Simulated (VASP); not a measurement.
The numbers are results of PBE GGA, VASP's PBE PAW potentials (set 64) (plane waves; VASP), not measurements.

A VASP calculation is set up with these files.

File POSCAR:
```
Sr(100) slab
1
    4.2563446125    -0.0000000000    -0.0000000000
   -0.0000000000     4.2563446125     0.0000000000
    0.0000000000     0.0000000000    26.8892067530
Sr
4
Direct
  0.0000000000   0.5000000000   0.3321060000
  0.5000000000   0.0000000000   0.4440350000
  0.0000000000   0.5000000000   0.5559650000
  0.5000000000   0.0000000000   0.6678940000
```

KPOINTS:
```
Regular mesh
0
Gamma
 7 7 1
0 0 0
```

INCAR:
```
# general
SYSTEM   =  Sr(100) slab
PREC     =  Normal
ENCUT    =  400
LREAL    =  F
LASPH    =  T

# electronic loop
EDIFF    =  1E-5
NELM     =  100
NELMIN   =  4
ALGO     =  Normal
LMAXMIX  =  4

# smearing
ISMEAR   =  1
SIGMA    =  0.1

# functional
GGA      =  PE

# ions
IBRION   =  2
NSW      =  50
ISIF     =  2
EDIFFG   =  -0.03

# output
LWAVE    =  T
LCHARG   =  F

# other
LDIPOL   =  T
IDIPOL   =  3
DIPOL    =  0.5 0.5 0.5
```

POTCAR, in this order: Sr_sv (PBE.64 set). Program: vasp_std.

Output of the run:

File OUTCAR:
```
 ion  position               nearest neighbor table
   1  0.000  0.500  0.332-   2 4.26   2 4.26   2 4.26   2 4.26
   2  0.500  0.000  0.444-   1 4.26   1 4.26   1 4.26   1 4.26   3 4.26   3 4.26   3 4.26   3 4.26
  LATTYP: Found a simple tetragonal cell.
 ALAT       =     4.2563446125
 C/A-ratio  =     6.3174411851
 Subroutine PRICEL returns:
 Original cell was already a primitive cell.
 Subroutine GETGRP returns: Found 16 space group operations
The static configuration has the point symmetry D_2d.
 The point group associated with its full space group is D_4h.
The dynamic configuration has the point symmetry D_2d.
 Subroutine INISYM returns: Found 16 space group operations
 Subroutine IBZKPT returns following result:
 Found     10 irreducible k-points:

 Following reciprocal coordinates:
            Coordinates               Weight
  0.000000  0.000000  0.000000      1.000000
  0.142857  0.000000  0.000000      4.000000
  0.285714  0.000000  0.000000      4.000000
  0.428571  0.000000  0.000000      4.000000
  0.142857  0.142857  0.000000      4.000000
  0.285714  0.142857  0.000000      8.000000
  0.428571  0.142857  0.000000      8.000000
  0.285714  0.285714  0.000000      4.000000
  0.428571  0.285714  0.000000      8.000000
  0.428571  0.428571  0.000000      4.000000
   k-points           NKPTS =     10   k-points in BZ     NKDIM =     10   number of bands    NBANDS=     24
   number of dos      NEDOS =    301   number of ions     NIONS =      4
   total plane-waves  NPLWV =  80640
   dimension x,y,z NGX =    24 NGY =   24 NGZ =  140
   dimension x,y,z NGXF=    48 NGYF=   48 NGZF=  280
   ions per type =               4
   PREC   = normal    normal or accurate (medium, high low for compatibility)
   ISTART =      0    job   : 0-new  1-cont  2-samecut
   ICHARG =      2    charge: 1-file 2-atom 10-const
   ISPIN  =      1    spin polarized calculation?
   LNONCOLLINEAR =      F non collinear calculations
   LSORBIT =      F    spin-orbit coupling
   INIWAV =      1    electr: 0-lowe 1-rand  2-diag
   ENCUT  =  400.0 eV  29.40 Ry    5.42 a.u.   6.94  6.94 43.85*2*pi/ulx,y,z
   NELM   =    100;   NELMIN=  4; NELMDL= -5     # of ELM steps
   EDIFF  = 0.1E-04   stopping-criterion for ELM
   LREAL  =      F    real-space projection
   NLSPLINE    = F    spline interpolate recip. space projectors
   LMAXMIX     =    4 max onsite mixed and CHGCAR
   VOSKOWN=      0    Vosko Wilk Nusair interpolation
   EDIFFG = -.3E-01   stopping-criterion for IOM
   NSW    =     50    number of steps for IOM
   NBLOCK =      1;   KBLOCK =     50    inner block; outer block
   IBRION =      2    ionic relax: 0-MD 1-quasi-New 2-CG
   NFREE  =      1    steps in history (QN), initial steepest desc. (CG)
   ISIF   =      2    stress and relaxation
   ISYM   =      2    0-nonsym 1-usesym 2-fastsym
   TEIN   =    0.0    initial temperature
   TEBEG  =    0.0;   TEEND  =   0.0 temperature during run
   SMASS  =  -3.00    Nose mass-parameter (am)
   PSTRESS=    0.0 pullay stress
   NELECT =      40.0000    total number of electrons
   EFERMI =   0.00;   METHOD = LEGACY
   ISMEAR =     1;   SIGMA  =   0.10  broadening in eV -4-tet -1-fermi 0-gaus
   IALGO  =     38    algorithm
   LDIAG  =      T    sub-space diagonalisation (order eigenvalues)
   IMIX   =      4    mixing-type and parameters
     AMIX     =   0.40;   BMIX     =  1.00
     AMIX_MAG =   1.60;   BMIX_MAG =  1.00
     AMIN     =   0.10
   GGA     = PE    functional components
   VOSKOWN =     0    Vosko Wilk Nusair interpolation
   LHFCALC =     F    Hartree Fock is set to
   LHFONE  =     F    Hartree Fock one center treatment
   AEXX    =    0.0000 exact exchange contribution
   IVDW    =     0    specifies the selected vdW correction
   LEPSILON=     F    determine dielectric tensor
...
```

**OSZICAR**
```
       N       E                     dE             d eps       ncg     rms          rms(c)
DAV:   1     0.224374723035E+03    0.22437E+03   -0.16455E+04   648   0.103E+03
DAV:   2     0.190810821457E+02   -0.20529E+03   -0.20467E+03   584   0.261E+02
DAV:   3    -0.483742932146E+01   -0.23919E+02   -0.23827E+02   776   0.576E+01
DAV:   4    -0.642044188651E+01   -0.15830E+01   -0.15720E+01   744   0.166E+01
DAV:   5    -0.649131944882E+01   -0.70878E-01   -0.70901E-01   752   0.315E+00    0.234E+01
DAV:   6    -0.589375185564E+01    0.59757E+00   -0.78977E+00   640   0.642E+00    0.118E+01
DAV:   7    -0.583946942949E+01    0.54282E-01   -0.33323E+00   632   0.393E+00    0.555E+00
DAV:   8    -0.576256383548E+01    0.76906E-01   -0.70270E-01   648   0.178E+00    0.999E-01
DAV:   9    -0.576120909814E+01    0.13547E-02   -0.67890E-02   696   0.907E-01    0.300E-01
DAV:  10    -0.576166158524E+01   -0.45249E-03   -0.28294E-03   616   0.184E-01    0.190E-01
DAV:  11    -0.576219415481E+01   -0.53257E-03   -0.15386E-03   600   0.162E-01    0.620E-02
DAV:  12    -0.576238494473E+01   -0.19079E-03   -0.54739E-04   664   0.558E-02    0.361E-02
DAV:  13    -0.576259735660E+01   -0.21241E-03   -0.27083E-04   544   0.495E-02    0.276E-02
DAV:  14    -0.576266645758E+01   -0.69101E-04   -0.64416E-05   464   0.253E-02    0.146E-02
DAV:  15    -0.576273724263E+01   -0.70785E-04   -0.76100E-05   384   0.193E-02    0.100E-02
DAV:  16    -0.576274992089E+01   -0.12678E-04   -0.60628E-06   424   0.692E-03    0.593E-03
DAV:  17    -0.576277299779E+01   -0.23077E-04   -0.48498E-06   360   0.572E-03    0.239E-03
DAV:  18    -0.576279093464E+01   -0.17937E-04   -0.69228E-06   352   0.509E-03    0.262E-03
DAV:  19    -0.576279451093E+01   -0.35763E-05   -0.13249E-06   328   0.272E-03
   1 F= -.57627945E+01 E0= -.57600819E+01  d E =-.576279E+01
       N       E                     dE             d eps       ncg     rms          rms(c)
DAV:   1    -0.576300008592E+01   -0.20915E-03   -0.33293E-02   480   0.102E+00    0.500E-02
DAV:   2    -0.576304855443E+01   -0.48469E-04   -0.67980E-04   520   0.152E-01    0.210E-02
DAV:   3    -0.576305487185E+01   -0.63174E-05   -0.67522E-05   712   0.285E-02    0.729E-03
DAV:   4    -0.576305751135E+01   -0.26395E-05   -0.87845E-07   264   0.497E-03
   2 F= -.57630575E+01 E0= -.57603353E+01  d E =-.263000E-03
       N       E                     dE             d eps       ncg     rms          rms(c)
DAV:   1    -0.576314260536E+01   -0.87734E-04   -0.29930E-01   480   0.305E+00    0.150E-01
DAV:   2    -0.576355118536E+01   -0.40858E-03   -0.61454E-03   528   0.457E-01    0.628E-02
DAV:   3    -0.576358430614E+01   -0.33121E-04   -0.61467E-04   792   0.856E-02    0.224E-02
DAV:   4    -0.576358745788E+01   -0.31517E-05   -0.64449E-06   440   0.128E-02
   3 F= -.57635875E+01 E0= -.57608400E+01  d E =-.792947E-03
```

**OUTCAR**
```
------------------------ aborting loop because EDIFF is reached ----------------------------------------
  FORCE on cell =-STRESS in cart. coord.  units (eV):
  Direction    XX          YY          ZZ          XY          YZ          ZX
  --------------------------------------------------------------------------------------
  Total       -0.5821969     -0.5821969     -0.0392090      0.0000000      0.0000000      0.0000000
  in kB       -1.9148243     -1.9148243     -0.1289571      0.0000000      0.0000000      0.0000000
  external PRESSURE =      -1.3195352 kB  Pullay stress =       0.0000000 kB
  volume of cell :      487.14
      direct lattice vectors                 reciprocal lattice vectors
     4.256344613  0.000000000  0.000000000     0.234943382  0.000000000  0.000000000
     0.000000000  4.256344613  0.000000000     0.000000000  0.234943382  0.000000000
     0.000000000  0.000000000 26.889206753     0.000000000  0.000000000  0.037189643
 POSITION                                       TOTAL-FORCE (eV/Angst)
 -----------------------------------------------------------------------------------
      0.00000      2.12817      8.93388        -0.000000     -0.000000      0.008237
      2.12817      0.00000     11.93033         0.000000      0.000000     -0.020966
      0.00000      2.12817     14.95887         0.000000      0.000000      0.020966
      2.12817      0.00000     17.95532         0.000000      0.000000     -0.008237
 -----------------------------------------------------------------------------------
    total drift:                                0.000000     -0.000000      0.000000
  FREE ENERGIE OF THE ION-ELECTRON SYSTEM (eV)
  ---------------------------------------------------
  free  energy   TOTEN  =        -5.7635874579 eV

  energy  without entropy=       -5.7553451743  energy(sigma->0) =       -5.76084003

 reached required accuracy - stopping structural energy minimisation
```
(Selected blocks of OUTCAR.)

CONTCAR:
```
Sr(100) slab
   1.00000000000000
     4.2563446125000004    0.0000000000000000    0.0000000000000000
     0.0000000000000000    4.2563446125000004    0.0000000000000000
     0.0000000000000000    0.0000000000000000   26.8892067529999998
  Sr
     4
Direct
     0.0000000000000000    0.5000000000000000    0.3322479189934383
     0.5000000000000000    0.0000000000000000    0.4436848826283541
     0.0000000000000000    0.5000000000000000    0.5563151173716459
     0.5000000000000000    0.0000000000000000    0.6677520810065617
```

**OUTCAR**
```
 val. band max:       -0.5899585543   @ k =   0.4286   0.4286   0.0000

 cond. band min:      -0.5384515251   @ k =   0.2857   0.2857   0.0000


 Fermi energy:        -0.5652591377

 k-point     1 :       0.0000    0.0000    0.0000
  band No.  band energies     occupation
      1     -37.6881      2.00000
      2     -37.6881      2.00000
      3     -37.1061      2.00000
      4     -37.0969      2.00000
      5     -19.7080      2.00000
      6     -19.7077      2.00000
      7     -19.5804      2.00000
      8     -19.5804      2.00000
      9     -19.5803      2.00000
     10     -19.5803      2.00000
     11     -19.1383      2.00000
     12     -19.0491      2.00000
     13     -19.0491      2.00000
     14     -19.0458      2.00000
     15     -19.0137      2.00000
     16     -19.0137      2.00000
     17      -4.0176      2.00000
     18      -3.4643      2.00000
     19      -2.5457      2.00000
     20      -1.6285      2.00000
     21      -0.1497     -0.00000
     22      -0.1463     -0.00000
     23      -0.1145     -0.00000
     24       0.1051     -0.00000

 k-point     2 :       0.1429    0.0000    0.0000
  band No.  band energies     occupation
      1     -37.6872      2.00000
      2     -37.6872      2.00000
      3     -37.1048      2.00000
      4     -37.0965      2.00000
      5     -19.7058      2.00000
      6     -19.7057      2.00000
      7     -19.6006      2.00000
      8     -19.6005      2.00000
      9     -19.5786      2.00000
     10     -19.5786      2.00000
     11     -19.1349      2.00000
     12     -19.0771      2.00000
     13     -19.0457      2.00000
     14     -19.0385      2.00000
     15     -19.0324      2.00000
     16     -19.0138      2.00000
     17      -3.8032      2.00000
     18      -3.2621      2.00000
     19      -2.3566      2.00000
     20      -1.4432      2.00000
     21      -0.1513     -0.00000
     22      -0.0840     -0.00000
     23      -0.0116     -0.00000
     24       0.0985     -0.00000
...
```

The cell is a thin slab with vacuum, built from Sr (fcc): (100) face.
